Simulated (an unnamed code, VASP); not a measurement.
# Two plane-wave programs on V2I

```xyz
3
Lattice="4.2162 0.0000 0.0000 -2.1081 3.6513 0.0000 0.0000 0.0000 3.4141" Properties=species:S:1:pos:R:3 pbc="T T T"
V     0.0000    2.4342    1.7070
V     2.1081    1.2171    1.7070
I     0.0000    0.0000    0.0000
```

Alike in both runs: functional r2SCAN; k mesh 6 × 6 × 4; occupations gaussian, width 0.1 eV; no spin polarisation.

The unnamed code relaxed the structure, and its values are those at the end. VASP's run is a single point on that final structure, the one shown.

|  | VASP | unnamed code |
| --- | --- | --- |
| version | VASP 6.6.1 | unnamed code |
| potentials or method | VASP PAW PBE potentials, release 64 (V_sv, I) | scalar-relativistic, plane waves, PAW |
| plane-wave cutoff (eV) | 520 | 500 |
| valence electrons in the cell | 33 | 43 |

|  | VASP | unnamed code | unnamed code less VASP |
| --- | --- | --- | --- |
| gap on the k mesh at the Fermi level (eV) | none | none | - |
| pressure (GPa) | 0.3 | 0.0 | -0.34 |

A gap of «none» marks a metal or a gap that the smearing closes. The two sets of potentials don't hold the same shells in valence.

Caveats: the k mesh is coarse (spacing up to 0.46 Å⁻¹), so the values aren't converged; the PAW data sets were made with another functional, which shifts forces and pressure a little (VASP); an odd number of electrons without spin polarisation forces a metal; a magnetic or distorted state may lie lower; the run has no spin polarisation; semilocal functionals often make such compounds metallic where correlation or magnetic order opens a gap, which also shifts bond lengths. Spin-orbit coupling is left out, which matters for the levels of I.

Time and hardware:

- unnamed code: 29 s of wall time on 1 thread of an Intel Xeon 6975P-C (Granite Rapids), started by `dft run input.yaml --threads 1 --pin off --max-ram 2560MiB --backend cpu --events-out ev --progress --plain --runs-dir out`.

Each run was timed once on a host shared with other jobs, which can slow it. The unnamed code's time covers its whole relaxation, of 9 steps. The unnamed code was a development build. These times show the scale of the cost.
